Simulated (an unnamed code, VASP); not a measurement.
SiAs3: VASP beside the unnamed code

File INCAR:

```
SYSTEM = SiAs3
ALGO = Normal
EDIFF = 1E-6
EDIFFG = -0.04
ENCUT = 600
GGA = PE
IBRION = 2
ISIF = 3
ISMEAR = 0
LASPH = .TRUE.
LCHARG = .FALSE.
LREAL = .FALSE.
LWAVE = .FALSE.
NELM = 60
NSW = 90
PREC = Accurate
SIGMA = 0.1
```

File KPOINTS:

```
k-points
0
G
  6 6 4
  0 0 0
```

The input POSCAR:

```
SiAs3
1.0
    4.5203369400      0.0000000000      0.0000000000
   -2.2601684700      3.9147266300      0.0000000000
    0.0000000000      0.0000000000      6.0171897100
Si As
1 3
Direct
    0.0000000000      0.0000000000      0.5000000000
    0.3333333300      0.6666666700      0.5351475100
    0.6666666700      0.3333333300      0.4648524900
    0.0000000000      0.0000000000      0.0000000000
```

Input for the unnamed code:

```yaml
crystal:
  lattice:
    - [4.52033694, 0.0, 0.0]
    - [-2.26016847, 3.91472663, 0.0]
    - [0.0, 0.0, 6.01718971]
  atoms:
    - { symbol: Si, position: [0.0, 0.0, 0.5] }
    - { symbol: As, position: [0.33333333, 0.66666667, 0.53514751] }
    - { symbol: As, position: [0.66666667, 0.33333333, 0.46485249] }
    - { symbol: As, position: [0.0, 0.0, 0.0] }
basis:
  ecutwfc: 420
kpoints:
  mp_grid: { grid: [6, 6, 4] }
hamiltonian:
  xc: pbe
scf:
  occupations: { method: gaussian, width: 0.1 }
  lower_state_search: "off"
output:
  forces: true
  stress: true
  eigenvalues: true
relax:
  adjacent_minimum: "off"
  f_tol: 0.04
  max_steps: 70
  cell: { stress_tol: 0.4 }
```

Alike in both runs: task relaxation of cell and atoms; functional PBE; k mesh 6 × 6 × 4; occupations gaussian, width 0.1 eV; no spin polarisation.

|  | VASP | unnamed code |
| --- | --- | --- |
| version | VASP 6.6.1 | unnamed code |
| potentials or method | VASP PAW PBE potentials, release 64 (Si, As) | scalar-relativistic, plane waves, PAW |
| plane-wave cutoff (eV) | 600 | 420 |
| valence electrons in the cell | 19 | 49 |

|  | VASP | unnamed code | unnamed code less VASP |
| --- | --- | --- | --- |
| gap on the k mesh at the Fermi level, each at its own relaxed structure (eV) | none | none | - |
| relaxed volume (Å³/atom) | 19.52 | 19.42 | -0.097 |
| relaxed cell length with the largest relative difference (Å) | 6.565 | 6.546 | -0.0191 |
| energy change over the relaxation (meV/atom) | -838 | -838 | +0.5 |

A gap of «none» marks a metal or a gap that the smearing closes. The two sets of potentials don't hold the same shells in valence.

Caveats: the volume moved by over 15 % (VASP).

How long it took:

|  | VASP | unnamed code |
| --- | --- | --- |
| wall time | not given | 126 s |
| run on | 1 core | 1 thread |
| processor | Intel Xeon 6975P-C (Granite Rapids) | Intel Xeon at 2.5 GHz (Skylake/Cascade Lake) |
| launch command | `mpirun -np 1 vasp_std > vasp.out` | `dft run input.yaml --threads 1 --pin off --max-ram 2560MiB --backend cpu --events-out ev --progress --plain --runs-dir out` |

Each run was timed once on a host shared with other jobs, which can slow it. The unnamed code's time covers its whole relaxation, of 13 steps. The unnamed code was a development build. These times show the scale of the cost.
